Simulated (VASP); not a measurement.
# LuAs (Pm-3m) in VASP: single point with PBE

Aim: the single point of LuAs with PBE.

Program: VASP 6.6.1. These are calculated values, not measurements. Logs are shortened: lines on timing, memory, paths and dates and some standing lists are left out, and cuts for length are marked.

## Step 1: The cell of the first run

It takes space group Pm-3m (No. 221, cubic). Conventional cell: a = 3.514 Å, b = 3.514 Å, c = 3.514 Å, α = 90.00°, β = 90.00°, γ = 90.00°. Lu (site symmetry m-3m) has 8 As at 3.04 Å and 6 Lu at 3.51 Å within 4.0 Å. As (site symmetry m-3m) has 8 Lu at 3.04 Å and 6 As at 3.51 Å within 4.0 Å.

## Step 2: Single point, PBE

Contents of INCAR:

```
ALGO     = Normal         # electronic algorithm
EDIFF    = 1E-6           # SCF threshold, eV
ENCUT    = 600            # plane-wave cutoff, eV
GGA      = PE             # functional
GGA_COMPAT= F            
ISIF     = 2              # what is computed and relaxed
ISMEAR   = -1             # smearing method
LASPH    = T              # aspherical terms in the spheres
LCHARG   = F              # write CHGCAR
LREAL    = F              # projectors in reciprocal space
LWAVE    = F              # write WAVECAR
NBANDS   = 22             # bands
NELM     = 120            # most SCF steps
PREC     = Accurate       # precision mode
SIGMA    = 0.02           # smearing width, eV
```

Contents of KPOINTS:

```
k-points
0
Gamma
  6 6 6
```

Contents of POSCAR:

```
LuAs
1.0
    3.5143412951      0.0000000000      0.0000000000
    0.0000000000      3.5143412951      0.0000000000
    0.0000000000      0.0000000000      3.5143412951
Lu As
1 1
Direct
    0.0000000000      0.0000000000      0.0000000000
    0.5000000000      0.5000000000      0.5000000000
```

Potentials or basis: VASP PAW PBE potentials, release 64 (Lu, As).

Command:

```console
$ cat potpaw_PBE.64/Lu/POTCAR potpaw_PBE.64/As/POTCAR > POTCAR
$ mpirun -np 1 vasp_std > vasp.out
```

OUTCAR:

```text
EDIFF = 1E-6
   ENCUT = 600
   GGA = PE
   ISIF = 2
   ISMEAR = -1
   LASPH = T
   LREAL = F
   NELM = 120
   PREC = Accurate

 ion  position               nearest neighbor table
   1  0.000  0.000  0.000-   2 3.04   2 3.04   2 3.04   2 3.04   2 3.04   2 3.04   2 3.04   2 3.04

   2  0.500  0.500  0.500-   1 3.04   1 3.04   1 3.04   1 3.04   1 3.04   1 3.04   1 3.04   1 3.04

  LATTYP: Found a simple cubic cell.
 ALAT       =     3.5143412951

  Lattice vectors:

 A1 = (   3.5143412951,   0.0000000000,   0.0000000000)
 A2 = (   0.0000000000,   3.5143412951,   0.0000000000)
 A3 = (   0.0000000000,   0.0000000000,   3.5143412951)

Analysis of symmetry for initial positions (statically):
=====================================================================
 Subroutine PRICEL returns:
 Original cell was already a primitive cell.

 Routine SETGRP: Setting up the symmetry group for a
 simple cubic supercell.

 Subroutine GETGRP returns: Found 48 space group operations
 (whereof 48 operations were pure point group operations)
 out of a pool of 48 trial point group operations.

The static configuration has the point symmetry O_h .

Analysis of symmetry for dynamics (positions and initial velocities):
=====================================================================
 Subroutine PRICEL returns:
 Original cell was already a primitive cell.

 Routine SETGRP: Setting up the symmetry group for a
 simple cubic supercell.

 Subroutine GETGRP returns: Found 48 space group operations
 (whereof 48 operations were pure point group operations)
 out of a pool of 48 trial point group operations.

The dynamic configuration has the point symmetry O_h .

 Subroutine INISYM returns: Found 48 space group operations
 (whereof 48 operations are pure point group operations),
 and found     1 'primitive' translations

----------------------------------------------------------------------------------------

                                     Primitive cell

  volume of cell :      43.4042

  direct lattice vectors                    reciprocal lattice vectors
     3.514341295  0.000000000  0.000000000     0.284548345  0.000000000  0.000000000
     0.000000000  3.514341295  0.000000000     0.000000000  0.284548345  0.000000000
     0.000000000  0.000000000  3.514341295     0.000000000  0.000000000  0.284548345

  length of vectors
     3.514341295  3.514341295  3.514341295     0.284548345  0.284548345  0.284548345

  position of ions in fractional coordinates (direct lattice)
     0.000000000  0.000000000  0.000000000
     0.500000000  0.500000000  0.500000000

  ion indices of the primitive-cell ions
   primitive index   ion index
                 1           1
                 2           2

----------------------------------------------------------------------------------------

 KPOINTS: k-points

Automatic generation of k-mesh.
 Grid dimensions read from file:
 generate k-points for:    6    6    6

 Generating k-lattice:

  Cartesian coordinates                     Fractional coordinates (reciprocal lattice)
     0.047424724  0.000000000  0.000000000     0.166666667  0.000000000  0.000000000
     0.000000000  0.047424724  0.000000000     0.000000000  0.166666667  0.000000000
     0.000000000  0.000000000  0.047424724     0.000000000  0.000000000  0.166666667

  Length of vectors
     0.047424724  0.047424724  0.047424724

  Shift w.r.t. Gamma in fractional coordinates (k-lattice)
     0.000000000  0.000000000  0.000000000

 Subroutine IBZKPT returns following result:
 ===========================================

 Found     20 irreducible k-points:

 Following reciprocal coordinates:
            Coordinates               Weight
  0.000000  0.000000  0.000000      1.000000
  0.166667  0.000000  0.000000      6.000000
  0.333333  0.000000  0.000000      6.000000
  0.500000  0.000000  0.000000      3.000000
  0.166667  0.166667  0.000000     12.000000
  0.333333  0.166667  0.000000     24.000000
[... 12 lines left out ...]
  0.500000  0.500000  0.333333      6.000000
  0.500000  0.500000  0.500000      1.000000
   k-points           NKPTS =     20   k-points in BZ     NKDIM =     20   number of bands    NBANDS=     22
   number of dos      NEDOS =    301   number of ions     NIONS =      2
   total plane-waves  NPLWV =  21952
   dimension x,y,z NGX =    28 NGY =   28 NGZ =   28
   dimension x,y,z NGXF=    56 NGYF=   56 NGZF=   56
   ions per type =               1   1
   NGX,Y,Z   is equivalent  to a cutoff of  13.25, 13.25, 13.25 a.u.
   NGXF,Y,Z  is equivalent  to a cutoff of  26.49, 26.49, 26.49 a.u.
 SYSTEM =  unknown system
   PREC   = accura    normal or accurate (medium, high low for compatibility)
   ISTART =      0    job   : 0-new  1-cont  2-samecut
   ICHARG =      2    charge: 1-file 2-atom 10-const
   ISPIN  =      1    spin polarized calculation?
   LNONCOLLINEAR =      F non collinear calculations
   LSORBIT =      F    spin-orbit coupling
   LASPH  =      T    aspherical Exc in radial PAW
   ENCUT  =  600.0 eV  44.10 Ry    6.64 a.u.   7.02  7.02  7.02*2*pi/ulx,y,z
   NELM   =    120;   NELMIN=  2; NELMDL= -5     # of ELM steps
   EDIFF  = 0.1E-05   stopping-criterion for ELM
   LREAL  =      F    real-space projection
   EDIFFG = 0.1E-04   stopping-criterion for IOM
   NSW    =      0    number of steps for IOM
   IBRION =     -1    ionic relax: 0-MD 1-quasi-New 2-CG
   NFREE  =      0    steps in history (QN), initial steepest desc. (CG)
   ISIF   =      2    stress and relaxation
   ISYM   =      2    0-nonsym 1-usesym 2-fastsym
   POTIM  = 0.5000    time-step for ionic-motion
   TEBEG  =    0.0;   TEEND  =   0.0 temperature during run
   PSTRESS=    0.0 pullay stress
   NELECT =      30.0000    total number of electrons
   NUPDOWN=      -1.0000    fix difference up-down
   EMIN   =  10.00;   EMAX   =-10.00  energy-range for DOS
   EFERMI =   0.00;   METHOD = LEGACY
   ISMEAR =    -1;   SIGMA  =   0.02  broadening in eV -4-tet -1-fermi 0-gaus
   EFERMI_NEDOS =   21; number of points for ismear=-14 and -15
   IALGO  =     38    algorithm
   IMIX   =      4    mixing-type and parameters
     AMIX     =   0.40;   BMIX     =  1.00
     AMIX_MAG =   1.60;   BMIX_MAG =  1.00
  volume/ion in A,a.u.               =      21.70       146.45
  Fermi-wavevector in a.u.,A,eV,Ry     =   1.447454  2.735291 28.505864  2.095122
  Thomas-Fermi vector in A             =   2.565407
   LORBIT       =      0    0 simple, 1 ext, 2 COOP (PROOUT), +10 PAW based schemes
   GGA     = PE    functional components
   LHFCALC =     F    Hartree Fock is set to
   AEXX    =    0.0000 exact exchange contribution
   IVDW    =     0    specifies the selected vdW correction
   LEPSILON=     F    determine dielectric tensor
   LRPA    =     F    only Hartree local field effects (RPA)
 non-spin polarized calculation
  energy-cutoff  :      600.00
  volume of cell :       43.40
 maximum number of plane-waves:      1472
   NGX = 15   NGY = 15   NGZ = 15

 number of electron      30.0000006 magnetization

 Free energy of the ion-electron system (eV)
  ---------------------------------------------------
  ext. energy  EPLUGINS =         0.00000000
  ---------------------------------------------------
  free energy    TOTEN  =       -11.00945666 eV

  energy without entropy =      -11.00872756  energy(sigma->0) =      -11.00909211

 E-fermi :   4.6344     XC(G=0): -11.1535

 val. band max:        4.5473914085   @ k =   0.1667   0.0000   0.0000
 cond. band min:       4.6634918557   @ k =   0.3333   0.0000   0.0000
 fundamental gap:      0.1161004472
 Fermi energy:         4.6344315537

 k-point     1 :       0.0000    0.0000    0.0000
  band No.  band energies     occupation
      1     -52.0111      2.00000
      2     -22.5865      2.00000
      3     -22.5865      2.00000
      4     -22.5865      2.00000
      5      -7.5716      2.00000
      6      -0.7245      2.00000
[... 14 lines left out ...]
     21       8.9014      0.00000
     22      15.0214      0.00000

 k-point     2 :       0.1667    0.0000    0.0000
  band No.  band energies     occupation
      1     -52.0091      2.00000
      2     -22.6493      2.00000
      3     -22.5806      2.00000
      4     -22.5806      2.00000
      5      -7.2628      2.00000
      6      -0.7412      2.00000
[... 14 lines left out ...]
     21       9.3293      0.00000
     22      13.4364      0.00000

 k-point     3 :       0.3333    0.0000    0.0000
  band No.  band energies     occupation
      1     -52.0052      2.00000
      2     -22.7721      2.00000
      3     -22.5689      2.00000
      4     -22.5689      2.00000
      5      -6.4932      2.00000
      6      -0.8056      2.00000
[... 14 lines left out ...]
     21      10.5452      0.00000
     22      11.4152      0.00000

 k-point     4 :       0.5000    0.0000    0.0000
  band No.  band energies     occupation
      1     -52.0032      2.00000
      2     -22.8323      2.00000
      3     -22.5630      2.00000
      4     -22.5630      2.00000
      5      -5.9571      2.00000
      6      -1.4427      2.00000
[... 14 lines left out ...]
     21      11.5024      0.00000
     22      11.5024      0.00000

 k-point     5 :       0.1667    0.1667    0.0000
  band No.  band energies     occupation
      1     -52.0072      2.00000
      2     -22.6461      2.00000
      3     -22.6384      2.00000
      4     -22.5750      2.00000
      5      -6.9862      2.00000
      6      -0.7372      2.00000
[... 14 lines left out ...]
     21      11.0964      0.00000
     22      13.7030      0.00000

 k-point     6 :       0.3333    0.1667    0.0000
  band No.  band energies     occupation
      1     -52.0032      2.00000
      2     -22.7632      2.00000
      3     -22.6282      2.00000
      4     -22.5636      2.00000
      5      -6.3142      2.00000
      6      -0.7723      2.00000
[... 14 lines left out ...]
     21      11.8326      0.00000
     22      12.8018      0.00000

 k-point     7 :       0.5000    0.1667    0.0000
  band No.  band energies     occupation
      1     -52.0013      2.00000
      2     -22.8222      2.00000
      3     -22.6213      2.00000
      4     -22.5580      2.00000
      5      -5.8698      2.00000
      6      -1.0360      2.00000
[... 224 lines left out ...]
      6      -0.7549      2.00000
[... 14 lines left out ...]
     21      10.9725      0.00000
     22      13.8955      0.00000

 k-point    17 :       0.3333    0.3333    0.3333
  band No.  band energies     occupation
      1     -51.9935      2.00000
      2     -22.7272      2.00000
      3     -22.7180      2.00000
      4     -22.7180      2.00000
      5      -5.3009      2.00000
      6      -0.7246      2.00000
[... 14 lines left out ...]
     21      11.0765      0.00000
     22      13.8584      0.00000

 k-point    18 :       0.5000    0.3333    0.3333
  band No.  band energies     occupation
      1     -51.9916      2.00000
      2     -22.7757      2.00000
      3     -22.7160      2.00000
      4     -22.7102      2.00000
      5      -5.0370      2.00000
      6      -0.7319      2.00000
[... 14 lines left out ...]
     21      12.1611      0.00000
     22      12.4851      0.00000

 k-point    19 :       0.5000    0.5000    0.3333
  band No.  band energies     occupation
      1     -51.9897      2.00000
      2     -22.7669      2.00000
      3     -22.7669      2.00000
      4     -22.7055      2.00000
      5      -4.7552      2.00000
      6      -0.7281      2.00000
[... 14 lines left out ...]
     21      11.8742      0.00000
     22      12.9773      0.00000

 k-point    20 :       0.5000    0.5000    0.5000
  band No.  band energies     occupation
      1     -51.9878      2.00000
      2     -22.7585      2.00000
      3     -22.7585      2.00000
      4     -22.7585      2.00000
      5      -4.3593      2.00000
      6      -0.7185      2.00000
[... 14 lines left out ...]
     21      11.9558      0.00000
     22      12.4096      0.00000

------------------------ aborting loop because EDIFF is reached ----------------------------------------

  FORCE on cell =-STRESS in cart. coord.  units (eV):
  Direction    XX          YY          ZZ          XY          YZ          ZX
  --------------------------------------------------------------------------------------
  -------------------------------------------------------------------------------------
  Total        0.0811825      0.0811825      0.0811825      0.0000000      0.0000000     -0.0000000
  in kB        2.9966872      2.9966872      2.9966872      0.0000000      0.0000000     -0.0000000
  external PRESSURE =       2.9966872 kB  Pullay stress =       0.0000000 kB

 VOLUME and BASIS-vectors are now :
 -----------------------------------------------------------------------------
  energy-cutoff  :      600.00
  volume of cell :       43.40
      direct lattice vectors                 reciprocal lattice vectors
     3.514341295  0.000000000  0.000000000     0.284548345  0.000000000  0.000000000
     0.000000000  3.514341295  0.000000000     0.000000000  0.284548345  0.000000000
     0.000000000  0.000000000  3.514341295     0.000000000  0.000000000  0.284548345

 POSITION                                       TOTAL-FORCE (eV/Angst)
 -----------------------------------------------------------------------------------
      0.00000      0.00000      0.00000         0.000000      0.000000      0.000000
      1.75717      1.75717      1.75717         0.000000      0.000000      0.000000
 -----------------------------------------------------------------------------------
    total drift:                               -0.000000     -0.000000     -0.000000

  FREE ENERGIE OF THE ION-ELECTRON SYSTEM (eV)
  ---------------------------------------------------
  free  energy   TOTEN  =       -11.0094566557 eV

  energy  without entropy=      -11.0087275618  energy(sigma->0) =      -11.00909211
```

Wall time 22 s (1 thread of Intel Xeon (Emerald Rapids), shared host); peak memory 0.18 GiB.

Results:

* Free energy: -11.0095 eV
* Pressure: 0.3 GPa
* Band gap on the k mesh: zero (bands 15 and 16 overlap by 0.75 eV)

Levels at points of the mesh, in eV from the Fermi level:
| k point | band 13 | band 14 | band 15 | band 16 | band 17 | band 18 |
| --- | --- | --- | --- | --- | --- | --- |
| (0.00, 0.00, 0.00) | -0.68 | -0.68 | 0.22 | 0.22 | 0.22 | 2.29 |
| (0.50, 0.00, 0.00) | -5.31 | -0.85 | -0.85 | 0.35 | 4.69 | 5.40 |
| (0.50, 0.50, 0.00) | -3.45 | -3.45 | -1.27 | 1.58 | 2.28 | 2.28 |
| (0.50, 0.50, 0.50) | -4.31 | -4.31 | -4.31 | 3.42 | 3.42 | 3.42 |

Caveat: the structure was generated, so it needn't be the stable form of LuAs; spin-orbit coupling is left out, which moves the levels of the heavy elements.

The gap in the log of VASP goes by the Fermi energy; the results here count the filled bands.